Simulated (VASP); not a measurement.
G0W0@PBE gap of GaN (zinc blende) on a 4×4×4 Γ-centred mesh, against ENCUTGW, at NBANDS = 192 and NOMEGA = 64; VASP with its GW potentials, 500 eV. The gap is the smallest on this mesh. Fit it as a straight line in ENCUTGW^(−3/2).

```tsv
ENCUTGW	gap (eV)
120	2.670
160	2.720
200	2.744
250	2.752
```

Question: Fit the rows as the text says and predict the value at 300.

Answer: The line's intercept is 2.799 eV. The line misses the rows by up to 0.005 and gives 2.767 at 300. The run gave 2.753, -0.014 from the line, so the form doesn't hold that far. The gap levels off between 250 and 300 with the number of bands held at 192, so the intercept isn't its limit in ENCUTGW.

Left out are failed runs, those that VASP or the mesh makes unfit, and the lowest settings.

The compound is GaN in the zinc blende structure, a metastable form; wurtzite is the usual one. The cell was not relaxed at this level.
